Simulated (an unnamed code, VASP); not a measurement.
**Two plane-wave programs on AlPCl2**

```
Al P Cl
1.0
     3.77268    0.00000    0.00000
    -1.88634    3.26724    0.00000
     0.00000    0.00000   33.96000
Al P Cl
1 1 2
Direct
  0.33333 0.66667 0.48328
  0.66667 0.33333 0.46068
  0.33333 0.66667 0.54505
  0.66667 0.33333 0.39968
```

Change from the starting cell: biaxial strain -0.040, atoms relaxed.

Alike in both runs: task relaxation of the atoms; functional PBE; dispersion D3(BJ); k mesh 9 × 9 × 1; occupations gaussian, width 0.02 eV; no spin polarisation.

|  | VASP | unnamed code |
| --- | --- | --- |
| version | VASP 6.6.1 | unnamed code |
| potentials or method | VASP PAW PBE potentials, release 64 (Al, P, Cl) | scalar-relativistic, plane waves, PAW |
| plane-wave cutoff (eV) | 520 | 420 |
| valence electrons in the cell | 22 | 22 |

The unnamed code gave:

- gap on the k mesh at the Fermi level, each at its own relaxed structure (eV): 1.63
- energy change over the relaxation (meV/atom): -5

**Question.** Estimate VASP's values.

**Answer.** gap on the k mesh at the Fermi level, each at its own relaxed structure (eV): 1.65; energy change over the relaxation (meV/atom): -6.

The unnamed code warned: «stress_scf_threshold_loose».
